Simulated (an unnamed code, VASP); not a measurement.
## BaLiClF2 in two plane-wave programs

Aim: how closely do two programs agree when they are given the same cell, functional and k mesh? The cell is invented: As first built, before any earlier steps moved the atoms or strained the cell (in the runner's words): Cl for half of the F in the BaLiF3 structure of space group Pm-3m. It may not be a known or stable phase. The two relaxations start from unlike cells of this crystal (the structure described is the unnamed code's start), so only their ends are compared.

Main program and level: unnamed code; plane waves, with VASP 6.6.1 beside it; r2SCAN.

### Step 1. The structure

The structure is tetragonal, space group P4/mmm (No. 123). The conventional cell has a = 4.146 Å, b = 4.146 Å, c = 4.146 Å, α = 90.00°, β = 90.00°, γ = 90.00°. Ba has 8 F at 2.93 Å and 4 Cl at 2.93 Å nearest. Nearest to Li lie 4 F at 2.07 Å and 2 Cl at 2.07 Å. Nearest to F lie 2 Li at 2.07 Å and 4 Ba at 2.93 Å. Nearest to Cl lie 2 Li at 2.07 Å and 4 Ba at 2.93 Å. It derives from BaLiF3. As first built, before any earlier steps moved the atoms or strained the cell (in the runner's words): Cl for half of the F in the BaLiF3 structure of space group Pm-3m. Farther neighbours and most contacts between anions are not listed.

As a file:

```
Ba Li F Cl
1.0
     4.14630    0.00000    0.00000
     0.00000    4.14630    0.00000
     0.00000    0.00000    4.14630
Ba Li F Cl
1 1 2 1
Direct
  0.00000 0.00000 0.00000
  0.50000 0.50000 0.50000
  0.00000 0.50000 0.50000
  0.50000 0.50000 0.00000
  0.50000 0.00000 0.50000
```

### Step 2. VASP: relaxation of cell and atoms, r2SCAN

The relaxed volume is the usual yardstick between codes: in a stiff, nearly cubic crystal its relative difference is about their pressure difference at one cell divided by the bulk modulus.

Lines of VASP's logs that name or quote its potential files are left out.

The input, INCAR:

```
SYSTEM = BaLiClF2
PREC = Accurate
ENCUT = 830
EDIFF = 1E-07
NELM = 120
ISMEAR = 0
SIGMA = 0.03
LREAL = .FALSE.
ALGO = Normal
METAGGA = R2SCAN
LASPH = .TRUE.
NBANDS = 23
LORBIT = 11
LWAVE = .FALSE.
LCHARG = .FALSE.
ISIF = 3
IBRION = 2
NSW = 80
EDIFFG = -0.005
GGA_COMPAT = .FALSE.
NELMIN = 4
EFERMI = MIDGAP
LMIXTAU = .TRUE.
KPAR = 2
```

The input, POSCAR:

```
BaLiClF2
1.0
    4.3255342704      0.0000000000      0.0000000000
    0.0000000000      4.4455033260      0.0000000000
    0.0000000000      0.0000000000      4.3255342704
Ba Li F Cl
1 1 2 1
Direct
    0.0000000000      0.0000000000      0.0000000000
    0.5000000000      0.5000000000      0.5000000000
    0.0000000000      0.5000000000      0.5000000000
    0.5000000000      0.5000000000      0.0000000000
    0.5000000000      0.0000000000      0.5000000000
```

The input, KPOINTS:

```
Automatic mesh
0
Gamma
6 6 6
0 0 0
```

The projector-augmented-wave data sets are Ba_sv, Li_sv, F and Cl (PBE family, release 64).

Run with:

```console
$ mpirun -np 2 vasp_std
```

Numbers of over 12 decimals in the logs are rounded to 6 here.

The log of the run:

```text
[banner, memory and clock lines left out]
running    2 mpi-ranks, on    1 nodes
 distrk:  each k-point on    1 cores,    2 groups
 distr:  one band on    1 cores,    1 groups

 POSCAR found type information on POSCAR BaLiF Cl
 POSCAR found :  4 types and       5 ions
|                                                                             |
|               ----> ADVICE to this user running VASP <----                  |
|                                                                             |
|     You enforced a specific xc type in the INCAR file but a different       |
|     [... a line on the potential file left out ...]
|     I HOPE YOU KNOW WHAT YOU ARE DOING!                                     |
|                                                                             |

 LDA part: xc-table for (None), standard interpolation
 POSCAR, INCAR and KPOINTS ok, starting setup
 FFT: planning ... GRIDC
 FFT: planning ... GRID_SOFT
 FFT: planning ... GRID
 WAVECAR not read
 entering main loop
       N       E                     dE             d eps       ncg     rms          rms(c)
DAV:   1     0.264296181197E+03    0.26430E+03   -0.23137E+04  1840   0.210E+03
DAV:   2    -0.467210637056E+02   -0.31102E+03   -0.29854E+03  2380   0.384E+02
DAV:   3    -0.660114648439E+02   -0.19290E+02   -0.19201E+02  2545   0.936E+01
DAV:   4    -0.678862597041E+02   -0.18748E+01   -0.18732E+01  3376   0.173E+01
DAV:   5    -0.679168456833E+02   -0.30586E-01   -0.30585E-01  2399   0.206E+00    0.769E+00
DAV:   6    -0.592420873928E+02    0.86748E+01   -0.39197E+00  2336   0.149E+01    0.434E+00
DAV:   7    -0.559870607271E+02    0.32550E+01   -0.15369E+00  2255   0.124E+01    0.207E+00
DAV:   8    -0.596161241648E+02   -0.36291E+01   -0.13056E+00  1938   0.104E+01    0.179E+00
DAV:   9    -0.578163172851E+02    0.17998E+01   -0.49903E-01  1868   0.685E+00    0.806E-01
DAV:  10    -0.571484961451E+02    0.66782E+00   -0.49998E-01  1980   0.827E+00    0.349E-01
DAV:  11    -0.564846515750E+02    0.66384E+00   -0.32394E-01  1854   0.604E+00    0.309E-01
DAV:  12    -0.569618232464E+02   -0.47717E+00   -0.24879E-01  1854   0.452E+00    0.451E-01
DAV:  13    -0.570064003703E+02   -0.44577E-01   -0.24202E-02  2267   0.192E+00    0.250E-01
DAV:  14    -0.570002421991E+02    0.61582E-02   -0.30093E-03  1966   0.579E-01    0.208E-01
[...]
DAV:  25    -0.570125774295E+02    0.95830E-06   -0.37225E-06  2045   0.171E-02    0.341E-02
DAV:  26    -0.570125752879E+02    0.21416E-05   -0.80896E-07  1938   0.106E-02    0.374E-02
DAV:  27    -0.570125703979E+02    0.48901E-05   -0.39389E-06  1942   0.193E-02    0.188E-02
DAV:  28    -0.570125691174E+02    0.12805E-05   -0.10274E-06  2135   0.792E-03    0.133E-02
DAV:  29    -0.570125679729E+02    0.11444E-05   -0.43278E-07  1896   0.649E-03    0.964E-03
DAV:  30    -0.570125676467E+02    0.32622E-06   -0.52973E-07  1896   0.754E-03    0.331E-03
DAV:  31    -0.570125672582E+02    0.38854E-06   -0.30217E-07  1800   0.448E-03    0.699E-04
DAV:  32    -0.570125673428E+02   -0.84645E-07   -0.40835E-08  1088   0.236E-03
   1 F= -.57012567E+02 E0= -.57012567E+02  d E =-.570126E+02
 curvature:   0.00 expect dE= 0.000E+00 dE for cont linesearch  0.000E+00
 trial: gam= 0.00000 g(F)=  0.000E+00 g(S)=  0.552E-04 ort = 0.000E+00 (trialstep = 0.100E+01)
 search vector abs. value=  0.552E-04
 bond charge predicted
       N       E                     dE             d eps       ncg     rms          rms(c)
DAV:   1    -0.570129662802E+02   -0.39902E-03   -0.87058E-03  1868   0.708E-01    0.151E-01
DAV:   2    -0.570126260577E+02    0.34022E-03   -0.14950E-03  2001   0.286E-01    0.328E-02
DAV:   3    -0.570125931876E+02    0.32870E-04   -0.64354E-05  2084   0.681E-02    0.167E-02
DAV:   4    -0.570125609840E+02    0.32204E-04   -0.50302E-05  2037   0.796E-02    0.776E-03
DAV:   5    -0.570125843392E+02   -0.23355E-04   -0.40190E-05  1847   0.677E-02    0.702E-03
DAV:   6    -0.570125926817E+02   -0.83425E-05   -0.78151E-06  1854   0.269E-02    0.370E-03
DAV:   7    -0.570125886867E+02    0.39950E-05   -0.15481E-06  2284   0.119E-02    0.254E-03
DAV:   8    -0.570125921359E+02   -0.34492E-05   -0.19328E-06  1868   0.147E-02    0.110E-03
DAV:   9    -0.570125919245E+02    0.21137E-06   -0.23003E-07  1474   0.536E-03    0.535E-04
DAV:  10    -0.570125921316E+02   -0.20705E-06   -0.24882E-07  1764   0.486E-03    0.129E-04
DAV:  11    -0.570125921331E+02   -0.15211E-08   -0.10694E-08  1109   0.101E-03
   2 F= -.57012592E+02 E0= -.57012592E+02  d E =-.247903E-04
 trial-energy change:   -0.000025  1 .order   -0.000033   -0.000055   -0.000011
 step:   1.2488(harm=  1.2488)  dis= 0.00000  next Energy=   -57.012602 (dE=-0.344E-04)
 reached required accuracy - stopping structural energy minimisation
```

From OUTCAR (step 2):

```text
ion  position               nearest neighbor table
   1  0.000  0.000  0.000-   5 3.06   5 3.06   5 3.06   5 3.06   4 3.10   3 3.10   4 3.10   3 3.10
                             4 3.10   3 3.10   3 3.10   4 3.10
   2  0.500  0.500  0.500-   3 2.16   4 2.16   4 2.16   3 2.16   5 2.22   5 2.22
   3  0.000  0.500  0.500-   2 2.16   2 2.16   1 3.10   1 3.10   1 3.10   1 3.10
   4  0.500  0.500  0.000-   2 2.16   2 2.16   1 3.10   1 3.10   1 3.10   1 3.10
   5  0.500  0.000  0.500-   2 2.22   2 2.22   1 3.06   1 3.06   1 3.06   1 3.06

  LATTYP: Found a simple tetragonal cell.
 ALAT       =     4.3255342704
 C/A-ratio  =     1.0277350838

 Subroutine GETGRP returns: Found 16 space group operations
 (whereof 16 operations were pure point group operations)

The static configuration has the point symmetry D_4h.

 Found     40 irreducible k-points:

   k-points           NKPTS =     40   k-points in BZ     NKDIM =     40   number of bands    NBANDS=     23

   dimension x,y,z NGX =    42 NGY =   42 NGZ =   42
   dimension x,y,z NGXF=    84 NGYF=   84 NGZF=   84

   ENCUT  =  830.0 eV  61.00 Ry    7.81 a.u.  10.16 10.44 10.16*2*pi/ulx,y,z

   NELECT =      34.0000    total number of electrons

 k-points in reciprocal lattice and weights: Automatic mesh
   0.00000000  0.00000000  0.00000000       0.005
   0.16666667  0.00000000  0.00000000       0.019
   0.33333333  0.00000000  0.00000000       0.019
   0.50000000  0.00000000  0.00000000       0.009
   0.00000000  0.16666667  0.00000000       0.009
   0.16666667  0.16666667  0.00000000       0.037
   0.33333333  0.16666667  0.00000000       0.037
   0.50000000  0.16666667  0.00000000       0.019
   0.00000000  0.33333333  0.00000000       0.009
[...]
0.50000000  0.33333333  0.50000000       0.009
   0.50000000  0.50000000  0.50000000       0.005

 average (electrostatic) potential at core
       1 -42.0070       2 -65.3494       3 -80.0342       4 -80.0342       5 -96.4873

 E-fermi :   2.3153

 k-point     1 :       0.0000    0.0000    0.0000
  band No.  band energies     occupation
    ...
     13      -1.0803      2.00000
     14      -1.0803      2.00000
     15      -0.4379      2.00000
     16      -0.4379      2.00000
     17      -0.3180      2.00000
     18       4.9232      0.00000
     19       6.1225      0.00000
     20       7.1344      0.00000
     21       7.3304      0.00000
     22       8.1156      0.00000
    ...

 k-point     2 :       0.1667    0.0000    0.0000
  band No.  band energies     occupation
    ...
     13      -1.1878      2.00000
     14      -1.1535      2.00000
     15      -0.6910      2.00000
     16      -0.5304      2.00000
     17      -0.3977      2.00000
     18       5.4358      0.00000
     19       6.3980      0.00000
     20       7.7888      0.00000
     21       7.9860      0.00000
     22       8.2403      0.00000
    ...

 k-point     3 :       0.3333    0.0000    0.0000
  band No.  band energies     occupation
    ...
     13      -1.2448      2.00000
     14      -1.1976      2.00000
     15      -1.1201      2.00000
     16      -0.7148      2.00000
     17      -0.5725      2.00000
     18       6.7462      0.00000
     19       7.0101      0.00000
     20       8.5346      0.00000
     21       8.9113      0.00000
     22       9.3826      0.00000
    ...

  Total        0.0016778      0.0174713      0.0016778     -0.0000000      0.0000000      0.0000000
  in kB        0.0322788      0.3361308      0.0322788     -0.0000000      0.0000000      0.0000000
  external PRESSURE =       0.1335628 kB  Pullay stress =       0.0000000 kB

  energy-cutoff  :      830.00
  volume of cell :       83.28
      direct lattice vectors                 reciprocal lattice vectors
     4.326939445  0.000000000  0.000000000     0.231110237 -0.000000000  0.000000000
     0.000000000  4.448022804  0.000000000     0.000000000  0.224818991  0.000000000
     0.000000000  0.000000000  4.326939445     0.000000000  0.000000000  0.231110237

 POSITION                                       TOTAL-FORCE (eV/Angst)
 -----------------------------------------------------------------------------------
      0.00000      0.00000      0.00000         0.000000      0.000000      0.000000
      2.16347      2.22401      2.16347         0.000000      0.000000      0.000000
      0.00000      2.22401      2.16347        -0.000000      0.000000      0.000000
      2.16347      2.22401      0.00000         0.000000      0.000000      0.000000
      2.16347      0.00000      2.16347         0.000000      0.000000      0.000000
 -----------------------------------------------------------------------------------
    total drift:                                0.000000     -0.000000     -0.000000

  FREE ENERGIE OF THE ION-ELECTRON SYSTEM (eV)
  ---------------------------------------------------
  free  energy   TOTEN  =       -57.0125921331 eV

  energy  without entropy=      -57.0125921331  energy(sigma->0) =      -57.01259213

 reached required accuracy - stopping structural energy minimisation

 total charge
# of ion       s       p       d       tot
------------------------------------------
    1        2.004   5.643   0.173   7.820
    2        2.013   0.014   0.000   2.027
    3        1.729   4.369   0.000   6.098
    4        1.729   4.369   0.000   6.098
    5        1.605   3.694   0.000   5.299
--------------------------------------------------
tot          9.079  18.090   0.173  27.343

[... 3 further parts left out ...]
```

CONTCAR:

```
BaLiClF2
   1.00000000000000
     4.3269394450180441    0.0000000000000000    0.0000000000000000
     0.0000000000000000    4.4480228038345828    0.0000000000000000
     0.0000000000000000    0.0000000000000000    4.3269394450180441
  Ba              Li              F               Cl
     1     1     2     1
Direct
     0.0000000000000000    0.0000000000000000    0.0000000000000000
     0.5000000000000000    0.5000000000000000    0.5000000000000000
     0.0000000000000000    0.5000000000000000    0.5000000000000000
     0.5000000000000000    0.5000000000000000    0.0000000000000000
     0.5000000000000000    0.0000000000000000    0.5000000000000000
```

Harder data sets than Ba_sv exist (the GW ones), and pressures, volumes and forces can shift noticeably with them.

[end of part 1 of 2]

[Lines on the potential files, build, host, timing and source positions are cut from VASP's logs without a mark.]

[Logs are printed without paths, hosts, clocks, repeated set-up lines and the standing remarks that a program may print on its own settings, such as how far it seeks lower states.]

[Hosts, paths, dates, database ids (printed as entryN), source tags and the programs' standing remarks are cut or masked in the printed files.]

[VASP runs that did not converge can be left out without a line of their own.]
